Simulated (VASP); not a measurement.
Given:

```yaml
crystal:
  lattice:
    - [3.89326, 0.00000, 0.00000]
    - [0.00000, 3.89326, 0.00000]
    - [0.00000, 0.00000, 3.89326]
  atoms:
    - { symbol: Tl, position: [0.00000, 0.00000, 0.00000] }
    - { symbol: Cl, position: [0.50000, 0.50000, 0.50000] }
```

All values below come from PBE GGA, VASP's PBE PAW potentials (set 64) (plane waves; VASP). Settings: 480 eV cut-off, 6×6×6 Γ-centred mesh, Gaussian smearing of 0.050 eV, potentials Tl_d Cl.

Each relaxation starts from this cell; other phases were not tried.

**Question.** The cell is relaxed at 1 GPa. What happens?

**Answer.** The volume per atom goes from 29.51 to 28.41 Å³ (-3.7 %), and the cell becomes a = b = c = 3.844 Å, α = β = γ = 90.00°, space group Pm-3m. The gap on the mesh goes from 2.19 to 2.10 eV.

**Question.** The cell is relaxed at 10 GPa. What happens?

**Answer.** The volume per atom goes from 29.51 to 23.22 Å³ (-21.3 %), and the cell becomes a = b = c = 3.595 Å, α = β = γ = 90.00°, space group Pm-3m. The gap on the mesh goes from 2.19 to 1.51 eV.

Failed runs are left out, and for metals the shear rows, which the mesh's noise covers.

The compound is TlCl in the CsCl type structure.
